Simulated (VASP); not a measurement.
A 63-atom supercell of Si (diamond) holds Bi on the Si site with a neighbouring Si vacancy in charge state +1. It is relaxed twice, without spin polarisation (0 μB) and with the total moment held at 2 μB. In the 2 μB run, the smearing shares one electron between two nearly degenerate spin-up levels, so this isn't a pure triplet with whole occupations. Level of theory: PBE GGA, VASP's PBE PAW potentials (set 64) (plane waves; VASP). Run with PREC = Normal, LREAL = Auto, ISYM = 0, NELECT = 252.0, EDIFF = 1E-5, 400 eV cut-off, 1×1×1 Γ-centred mesh, Gaussian smearing of 0.050 eV, potentials Si Bi.

The cell is charged, with a uniform compensating background. The supercell is sampled at Γ alone, which is coarse: total energies, pressure and levels can be off, energies of defects by several tenths of an eV.

Task: Which spin state lies lower, and by how much?

Result: The state with 0 μB lies lower, by 0.27 eV.

The cell is a supercell with a defect, built from Si (diamond).
